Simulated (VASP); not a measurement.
# LaBi (Fm-3m) in VASP: a series of runs

LaBi is run at these levels: LDA; tasks: relaxation of cell and atoms, single point.

All numbers are computed with VASP 6.6.1; they aren't measurements. Logs are shortened: lines on timing, memory, paths and dates and some standing lists are left out, and cuts for length are marked.

## (1) The cell of the first run

It takes space group Fm-3m (No. 225, cubic). Conventional cell: a = 6.570 Å, b = 6.570 Å, c = 6.570 Å, α = 90.00°, β = 90.00°, γ = 90.00°. La (site symmetry m-3m) has 6 Bi at 3.29 Å within 4.3 Å. Within 4.3 Å of Bi (site symmetry m-3m) lie 6 La at 3.29 Å.

## (2) Relaxation of cell and atoms, LDA, target pressure 20 GPa, at which the enthalpy is minimised

The input, INCAR:

```
PREC = Accurate
ENCUT = 500
EDIFF = 1E-7
ISMEAR = -1
SIGMA = 0.1
LREAL = False
LASPH = True
NELM = 200
ALGO = Normal
ISIF = 3
LWAVE = False
LCHARG = False
IBRION = 2
NSW = 50
EDIFFG = -0.02
PSTRESS = 200.0
GGA_COMPAT = False
NELMIN = 4
LMAXMIX = 6
```

The input, KPOINTS:

```
Automatic mesh
0
Gamma
  6 6 6
```

The input, POSCAR:

```
LaBi
1.0
    0.0000000000      3.2850000000      3.2850000000
    3.2850000000      0.0000000000      3.2850000000
    3.2850000000      3.2850000000      0.0000000000
La Bi
1 1
Direct
    0.0000000000      0.0000000000      0.0000000000
    0.5000000000      0.5000000000      0.5000000000
```

Potentials or basis: VASP PAW LDA potentials, release 64 (La, Bi_d).

On the command line:

```console
$ cat potpaw_LDA.64/La/POTCAR potpaw_LDA.64/Bi_d/POTCAR > POTCAR
$ mpirun -np 1 vasp_std > vasp.out
```

OUTCAR:

```text
PREC = Accurate
   ENCUT = 500
   EDIFF = 1E-7
   ISMEAR = -1
   LREAL = False
   LASPH = True
   NELM = 200
   ISIF = 3
   IBRION = 2
   NSW = 50
   EDIFFG = -0.02
   PSTRESS = 200.0
   NELMIN = 4

 ion  position               nearest neighbor table
   1  0.000  0.000  0.000-   2 3.29   2 3.29   2 3.29   2 3.29   2 3.29   2 3.29
   2  0.500  0.500  0.500-   1 3.29   1 3.29   1 3.29   1 3.29   1 3.29   1 3.29

  LATTYP: Found a face centered cubic cell.
 ALAT       =     6.5700000000

  Lattice vectors:

 A1 = (   0.0000000000,   3.2850000000,   3.2850000000)
 A2 = (   3.2850000000,   0.0000000000,   3.2850000000)
 A3 = (   3.2850000000,   3.2850000000,   0.0000000000)

Analysis of symmetry for initial positions (statically):
=====================================================================
 Subroutine PRICEL returns:
 Original cell was already a primitive cell.

 Routine SETGRP: Setting up the symmetry group for a
 face centered cubic supercell.

 Subroutine GETGRP returns: Found 48 space group operations
 (whereof 48 operations were pure point group operations)
 out of a pool of 48 trial point group operations.

The static configuration has the point symmetry O_h .

Analysis of symmetry for dynamics (positions and initial velocities):
=====================================================================
 Subroutine PRICEL returns:
 Original cell was already a primitive cell.

 Routine SETGRP: Setting up the symmetry group for a
 face centered cubic supercell.

 Subroutine GETGRP returns: Found 48 space group operations
 (whereof 48 operations were pure point group operations)
 out of a pool of 48 trial point group operations.

The dynamic configuration has the point symmetry O_h .

 Subroutine INISYM returns: Found 48 space group operations
 (whereof 48 operations are pure point group operations),
 and found     1 'primitive' translations

----------------------------------------------------------------------------------------

                                     Primitive cell

  volume of cell :      70.8983

  direct lattice vectors                    reciprocal lattice vectors
     0.000000000  3.285000000  3.285000000    -0.152207002  0.152207002  0.152207002
     3.285000000  0.000000000  3.285000000     0.152207002 -0.152207002  0.152207002
     3.285000000  3.285000000  0.000000000     0.152207002  0.152207002 -0.152207002

  length of vectors
     4.645691552  4.645691552  4.645691552     0.263630260  0.263630260  0.263630260

  position of ions in fractional coordinates (direct lattice)
     0.000000000  0.000000000  0.000000000
     0.500000000  0.500000000  0.500000000

  ion indices of the primitive-cell ions
   primitive index   ion index
                 1           1
                 2           2

----------------------------------------------------------------------------------------

 KPOINTS: Automatic mesh

Automatic generation of k-mesh.
 Grid dimensions read from file:
 generate k-points for:    6    6    6

 Generating k-lattice:

  Cartesian coordinates                     Fractional coordinates (reciprocal lattice)
    -0.025367834  0.025367834  0.025367834     0.166666667  0.000000000  0.000000000
     0.025367834 -0.025367834  0.025367834     0.000000000  0.166666667  0.000000000
     0.025367834  0.025367834 -0.025367834     0.000000000  0.000000000  0.166666667

  Length of vectors
     0.043938377  0.043938377  0.043938377

  Shift w.r.t. Gamma in fractional coordinates (k-lattice)
     0.000000000  0.000000000  0.000000000

 Subroutine IBZKPT returns following result:
 ===========================================

 Found     16 irreducible k-points:

 Following reciprocal coordinates:
            Coordinates               Weight
  0.000000  0.000000  0.000000      1.000000
  0.166667  0.000000  0.000000      8.000000
  0.333333  0.000000  0.000000      8.000000
  0.500000  0.000000  0.000000      4.000000
  0.166667  0.166667  0.000000      6.000000
  0.333333  0.166667  0.000000     24.000000
[... 8 lines left out ...]
 -0.333333  0.333333  0.166667     24.000000
 -0.333333  0.500000  0.166667     12.000000
   k-points           NKPTS =     16   k-points in BZ     NKDIM =     16   number of bands    NBANDS=     17
   number of dos      NEDOS =    301   number of ions     NIONS =      2
   total plane-waves  NPLWV =  46656
   dimension x,y,z NGX =    36 NGY =   36 NGZ =   36
   dimension x,y,z NGXF=    72 NGYF=   72 NGZF=   72
   ions per type =               1   1
   NGX,Y,Z   is equivalent  to a cutoff of  12.88, 12.88, 12.88 a.u.
   NGXF,Y,Z  is equivalent  to a cutoff of  25.77, 25.77, 25.77 a.u.
 SYSTEM =  unknown system
   PREC   = accura    normal or accurate (medium, high low for compatibility)
   ISTART =      0    job   : 0-new  1-cont  2-samecut
   ICHARG =      2    charge: 1-file 2-atom 10-const
   ISPIN  =      1    spin polarized calculation?
   LNONCOLLINEAR =      F non collinear calculations
   LSORBIT =      F    spin-orbit coupling
   LASPH  =      T    aspherical Exc in radial PAW
   ENCUT  =  500.0 eV  36.75 Ry    6.06 a.u.   8.47  8.47  8.47*2*pi/ulx,y,z
   NELM   =    200;   NELMIN=  4; NELMDL= -5     # of ELM steps
   EDIFF  = 0.1E-06   stopping-criterion for ELM
   LREAL  =      F    real-space projection
   EDIFFG = -.2E-01   stopping-criterion for IOM
   NSW    =     50    number of steps for IOM
   IBRION =      2    ionic relax: 0-MD 1-quasi-New 2-CG
   NFREE  =      1    steps in history (QN), initial steepest desc. (CG)
   ISIF   =      3    stress and relaxation
   ISYM   =      2    0-nonsym 1-usesym 2-fastsym
   POTIM  = 0.5000    time-step for ionic-motion
   TEBEG  =    0.0;   TEEND  =   0.0 temperature during run
   PSTRESS=  200.0 pullay stress
   NELECT =      26.0000    total number of electrons
   NUPDOWN=      -1.0000    fix difference up-down
   EMIN   =  10.00;   EMAX   =-10.00  energy-range for DOS
   EFERMI =   0.00;   METHOD = LEGACY
   ISMEAR =    -1;   SIGMA  =   0.10  broadening in eV -4-tet -1-fermi 0-gaus
   EFERMI_NEDOS =   21; number of points for ismear=-14 and -15
   IALGO  =     38    algorithm
   IMIX   =      4    mixing-type and parameters
     AMIX     =   0.40;   BMIX     =  1.00
     AMIX_MAG =   1.60;   BMIX_MAG =  1.00
  volume/ion in A,a.u.               =      35.45       239.22
  Fermi-wavevector in a.u.,A,eV,Ry     =   1.171801  2.214383 18.682403  1.373118
  Thomas-Fermi vector in A             =   2.308239
   LORBIT       =      0    0 simple, 1 ext, 2 COOP (PROOUT), +10 PAW based schemes
   GGA     = CA    functional components
   LHFCALC =     F    Hartree Fock is set to
   AEXX    =    0.0000 exact exchange contribution
   IVDW    =     0    specifies the selected vdW correction
   LEPSILON=     F    determine dielectric tensor
   LRPA    =     F    only Hartree local field effects (RPA)
 conjugate gradient relaxation of ions
 non-spin polarized calculation
  energy-cutoff  :      500.00
  volume of cell :       70.90
 maximum number of plane-waves:      1820
 NGX is ok and might be reduce to    36
   NGX = 17   NGY = 17   NGZ = 17

--------------------------------------- Ionic step        1  -------------------------------------------

 number of electron      25.9999996 magnetization

 Free energy of the ion-electron system (eV)
  ---------------------------------------------------
  ext. energy  EPLUGINS =         0.00000000
  ---------------------------------------------------
  free energy    TOTEN  =       -12.28510509 eV

  energy without entropy =      -12.27023150  energy(sigma->0) =      -12.27766830

 E-fermi :   6.6843     XC(G=0):  -9.8049

 val. band max:        6.5119326824   @ k =   0.1667   0.1667   0.0000
 cond. band min:       6.7020110468   @ k =   0.3333   0.3333   0.0000
 fundamental gap:      0.1900783644
 Fermi energy:         6.6842761714

 k-point     1 :       0.0000    0.0000    0.0000
  band No.  band energies     occupation
      1     -25.8753      2.00000
      2     -14.9445      2.00000
      3     -14.9445      2.00000
      4     -14.8906      2.00000
      5     -14.8906      2.00000
      6     -14.8906      2.00000
[... 9 lines left out ...]
     16       7.9119      0.00001
     17       8.3509      0.00000
[... 768 lines left out ...]
  FREE ENERGIE OF THE ION-ELECTRON SYSTEM (eV)
  ---------------------------------------------------
  free  energy   TOTEN  =       -11.7174289866 eV

  energy  without entropy=      -11.7022464119  energy(sigma->0) =      -11.70983770

  enthalpy is  TOTEN    =        -4.7078025321 eV   P V=        7.0096264546

--------------------------------------- Ionic step        5  -------------------------------------------

 number of electron      26.0000001 magnetization

 Free energy of the ion-electron system (eV)
  ---------------------------------------------------
  ext. energy  EPLUGINS =         0.00000000
  ---------------------------------------------------
  free energy    TOTEN  =       -11.59503833 eV

  energy without entropy =      -11.58001900  energy(sigma->0) =      -11.58752867

 E-fermi :   9.4999     XC(G=0): -10.9603

 val. band max:        9.3212544442   @ k =   0.1667   0.1667   0.0000
 cond. band min:       9.5107423807   @ k =   0.5000   0.5000   0.0000
 fundamental gap:      0.1894879364
 Fermi energy:         9.4999345210

 k-point     1 :       0.0000    0.0000    0.0000
  band No.  band energies     occupation
      1     -22.4200      2.00000
      2     -12.5351      2.00000
      3     -12.5351      2.00000
      4     -12.4330      2.00000
      5     -12.4330      2.00000
      6     -12.4330      2.00000
[... 9 lines left out ...]
     16      10.6734      0.00002
     17      11.6243      0.00000
[... 320 lines left out ...]
 POSITION                                       TOTAL-FORCE (eV/Angst)
 -----------------------------------------------------------------------------------
      0.00000      0.00000      0.00000         0.000000      0.000000      0.000000
      3.02043      3.02043      3.02043        -0.000000     -0.000000     -0.000000
 -----------------------------------------------------------------------------------
    total drift:                                0.000000      0.000000      0.000000

  FREE ENERGIE OF THE ION-ELECTRON SYSTEM (eV)
  ---------------------------------------------------
  free  energy   TOTEN  =       -11.5950383302 eV

  energy  without entropy=      -11.5800190000  energy(sigma->0) =      -11.58752867

  enthalpy is  TOTEN    =        -4.7155472100 eV   P V=        6.8794911202

 reached required accuracy - stopping structural energy minimisation
```

It took 94 s on 1 thread of Intel Xeon (Emerald Rapids), shared host; peak memory 0.21 GiB.

What came out:

| Property | Result |
| --- | --- |
| Free energy | -11.5950 eV |
| Relaxed volume | 27.56 Å³/atom |
| Relaxed cell | a = 4.272 Å, b = 4.272 Å, c = 4.272 Å, α = 60.00°, β = 60.00°, γ = 60.00° |
| Space group after relaxing (to 0.1 Å) | Fm-3m (No. 225) |
| Energy change on relaxing (the run minimises the enthalpy) | +345.0 meV/atom |
| Ionic steps | 5 |
| Pressure after relaxing | 20.0 GPa |
| Band gap on the k mesh | zero (bands 13 and 14 overlap by 0.58 eV) |

Step by step:
```tsv
step	energy change (eV)	largest force (eV/Å)	pressure (GPa)	volume (Å³)
1	0.0000	0.0000	-1.63	70.90
2	12.2485	0.0000	205.76	32.26
3	0.4131	0.0000	14.38	57.71
4	0.5677	0.0000	17.63	56.15
5	0.6901	0.0000	20.05	55.11
```

Final structure:
```xyz
2
Lattice="0.0000 3.0204 3.0204 3.0204 0.0000 3.0204 3.0204 3.0204 0.0000" Properties=species:S:1:pos:R:3 pbc="T T T"
La    0.0000    0.0000    0.0000
Bi    3.0204    3.0204    3.0204
```

Caveat: the cell is relaxed towards a set pressure, so the run minimises the enthalpy, not the energy; the volume moved by over 15 % at a fixed basis, so the end points are rough; spin-orbit coupling is left out, which moves the levels of the heavy elements.

(Part 1 of 2 ends here.)

The gap in the log of VASP goes by the Fermi energy; the results here count the filled bands.